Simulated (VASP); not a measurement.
Computed with PBEsol GGA, VASP's PBE PAW potentials (set 64) (plane waves; VASP).

A VASP calculation is set up with these files.

**POSCAR**
```
NbN
1
    0.0000000000     2.1886747133     2.1886747133
    2.1886747133    -0.0000000000     2.1886747133
    2.1886747133     2.1886747133     0.0000000000
Nb N
1 1
Direct
  1.0000000000   0.0000000000   0.0000000000
  0.5000000000   0.5000000000   0.5000000000
```

INCAR:
```
LCHARG  =  .FALSE.
ISMEAR  =  1
IBRION  =  2   # conjugate gradients
NELM  =  100
EDIFF  =  1E-7   # SCF stop (eV)
LREAL  =  .FALSE.   # projection in real space or not
PSTRESS  =  150   # kbar
ENCUT  =  600   # plane-wave cut-off (eV)
ALGO  =  Normal   # blocked Davidson
LWAVE  =  .FALSE.
NSW  =  40   # most ionic steps
SYSTEM  =  NbN
EDIFFG  =  -0.01
LASPH  =  .TRUE.   # aspherical one-centre terms
GGA  =  PS   # PBEsol
LMAXMIX  =  4   # l cut-off of mixed one-centre charges
ISIF  =  3   # ions, shape and volume
SIGMA  =  0.1
PREC  =  Accurate
```

### KPOINTS
```
Automatic mesh
0
Gamma
14 14 14
0 0 0
```

POTCAR, in this order: Nb_sv N (PBE.64 set). Program: vasp_std.

The resulting files:

File OSZICAR:
```
       N       E                     dE             d eps       ncg     rms          rms(c)
DAV:   1     0.189760665375E+03    0.18976E+03   -0.11321E+04  2704   0.164E+03
DAV:   2    -0.126260434154E+02   -0.20239E+03   -0.19511E+03  3039   0.537E+02
DAV:   3    -0.244188975335E+02   -0.11793E+02   -0.11333E+02  3858   0.111E+02
DAV:   4    -0.251328455586E+02   -0.71395E+00   -0.71194E+00  4037   0.271E+01
DAV:   5    -0.251575751560E+02   -0.24730E-01   -0.24712E-01  4073   0.399E+00    0.128E+01
DAV:   6    -0.220598809824E+02    0.30977E+01   -0.14374E+01  4450   0.384E+01    0.460E+00
DAV:   7    -0.219237149645E+02    0.13617E+00   -0.72150E-01  3776   0.985E+00    0.281E+00
DAV:   8    -0.219047091874E+02    0.19006E-01   -0.18722E-01  3661   0.455E+00    0.704E-01
DAV:   9    -0.219018319381E+02    0.28772E-02   -0.37705E-02  3885   0.201E+00    0.468E-01
DAV:  10    -0.219015589769E+02    0.27296E-03   -0.26313E-03  3596   0.672E-01    0.123E-01
DAV:  11    -0.219014887963E+02    0.70181E-04   -0.51473E-04  3571   0.232E-01    0.313E-02
DAV:  12    -0.219014899146E+02   -0.11183E-05   -0.26776E-05  4132   0.680E-02    0.997E-03
DAV:  13    -0.219014902602E+02   -0.34558E-06   -0.17846E-06  4153   0.172E-02    0.568E-03
DAV:  14    -0.219014905074E+02   -0.24727E-06   -0.16174E-07  2025   0.658E-03    0.760E-04
DAV:  15    -0.219014905089E+02   -0.14973E-08   -0.29594E-08  1777   0.267E-03
   1 F= -.19938337E+02 E0= -.19938100E+02  d E =-.199383E+02
       N       E                     dE             d eps       ncg     rms          rms(c)
DAV:   1    -0.240885952019E+02   -0.21871E+01   -0.94378E+01  2800   0.146E+02    0.163E+01
DAV:   2    -0.217232384366E+02    0.23654E+01   -0.52819E+00  3261   0.377E+01    0.519E+00
DAV:   3    -0.212816140328E+02    0.44162E+00   -0.32604E+00  4365   0.191E+01    0.310E+00
DAV:   4    -0.213376469940E+02   -0.56033E-01   -0.10359E-01  3624   0.427E+00    0.136E+00
DAV:   5    -0.213720192710E+02   -0.34372E-01   -0.79738E-02  4885   0.244E+00    0.837E-01
DAV:   6    -0.213830438241E+02   -0.11025E-01   -0.19786E-02  5193   0.119E+00    0.242E-01
DAV:   7    -0.213825753548E+02    0.46847E-03   -0.87754E-04  3382   0.364E-01    0.678E-02
DAV:   8    -0.213825291362E+02    0.46219E-04   -0.33030E-04  4845   0.146E-01    0.167E-02
DAV:   9    -0.213825301868E+02   -0.10506E-05   -0.45897E-06  3064   0.261E-02    0.134E-02
DAV:  10    -0.213825280699E+02    0.21169E-05   -0.42868E-06  4618   0.273E-02    0.165E-03
DAV:  11    -0.213825282344E+02   -0.16452E-06   -0.15486E-07  2419   0.523E-03    0.113E-03
DAV:  12    -0.213825281855E+02    0.48909E-07   -0.11600E-08  1522   0.150E-03
   2 F= -.19684849E+02 E0= -.19684621E+02  d E =0.253488E+00
       N       E                     dE             d eps       ncg     rms          rms(c)
DAV:   1    -0.230862614160E+02   -0.17037E+01   -0.47738E+01  2884   0.107E+02    0.899E+00
DAV:   2    -0.221133865145E+02    0.97287E+00   -0.38666E+00  3682   0.291E+01    0.401E+00
DAV:   3    -0.218240103957E+02    0.28938E+00   -0.13411E+00  4865   0.129E+01    0.122E+00
DAV:   4    -0.218435317799E+02   -0.19521E-01   -0.41599E-02  3702   0.183E+00    0.773E-01
DAV:   5    -0.218542213487E+02   -0.10690E-01   -0.12014E-02  5112   0.714E-01    0.548E-01
DAV:   6    -0.218662046426E+02   -0.11983E-01   -0.18755E-02  4788   0.123E+00    0.116E-01
DAV:   7    -0.218664840737E+02   -0.27943E-03   -0.20129E-03  4434   0.324E-01    0.374E-02
DAV:   8    -0.218664769327E+02    0.71410E-05   -0.89028E-05  4048   0.922E-02    0.153E-02
DAV:   9    -0.218664865739E+02   -0.96412E-05   -0.61047E-06  3963   0.248E-02    0.503E-03
DAV:  10    -0.218664872643E+02   -0.69041E-06   -0.81233E-07  3682   0.993E-03    0.105E-03
DAV:  11    -0.218664873023E+02   -0.38022E-07   -0.25648E-08  1728   0.207E-03
   3 F= -.19979010E+02 E0= -.19978768E+02  d E =-.406735E-01
       N       E                     dE             d eps       ncg     rms          rms(c)
DAV:   1    -0.218641058961E+02    0.23814E-02   -0.90146E-03  2794   0.144E+00    0.136E-01
DAV:   2    -0.218638943108E+02    0.21159E-03   -0.64169E-04  3435   0.388E-01    0.503E-02
DAV:   3    -0.218638457756E+02    0.48535E-04   -0.25810E-04  4778   0.175E-01    0.218E-02
DAV:   4    -0.218638510225E+02   -0.52469E-05   -0.75714E-06  3633   0.295E-02    0.121E-02
DAV:   5    -0.218638572411E+02   -0.62185E-05   -0.12428E-05  4695   0.207E-02    0.373E-03
DAV:   6    -0.218638572525E+02   -0.11402E-07   -0.14805E-07  2599   0.362E-03
   4 F= -.19979076E+02 E0= -.19978833E+02  d E =-.407389E-01
```

File OUTCAR:
```
------------------------ aborting loop because EDIFF is reached ----------------------------------------
  FORCE on cell =-STRESS in cart. coord.  units (eV):
  Direction    XX          YY          ZZ          XY          YZ          ZX
  --------------------------------------------------------------------------------------
  Total        1.8687672      1.8687672      1.8687672      0.0000000      0.0000000     -0.0000000
  in kB      148.7254908    148.7254908    148.7254908      0.0000000      0.0000000     -0.0000000
  external PRESSURE =      -1.2745092 kB  Pullay stress =     150.0000000 kB
  volume of cell :       20.13
      direct lattice vectors                 reciprocal lattice vectors
     0.000000000  2.159153208  2.159153208    -0.231572265  0.231572265  0.231572265
     2.159153208 -0.000000000  2.159153208     0.231572265 -0.231572265  0.231572265
     2.159153208  2.159153208 -0.000000000     0.231572265  0.231572265 -0.231572265
  FREE ENERGIE OF THE ION-ELECTRON SYSTEM (eV)
  ---------------------------------------------------
  free  energy   TOTEN  =       -21.8638572525 eV

  energy  without entropy=      -21.8631292367  energy(sigma->0) =      -21.86361458
  enthalpy is  TOTEN    =       -19.9790755709 eV   P V=        1.8847816815

 reached required accuracy - stopping structural energy minimisation
```
(Selected blocks of OUTCAR.)

File CONTCAR:
```
NbN
   1.00000000000000
     0.0000000000000000    2.1591532084385769    2.1591532084385769
     2.1591532084385769   -0.0000000000000000    2.1591532084385769
     2.1591532084385769    2.1591532084385769   -0.0000000000000000
  Nb              N
     1     1
Direct
     1.0000000000000000    0.0000000000000000    0.0000000000000000
     0.5000000000000000    0.5000000000000000    0.5000000000000000
```

Energy and stress use the plane-wave basis of the starting cell.

The compound is NbN in the rock salt structure, the cubic δ form, which competes with hexagonal ones. This run relaxes it under an external pressure of 15 GPa. Symmetry was kept, so distortions that lower it aren't found. VASP warned that the highest band is occupied, so more bands are needed.
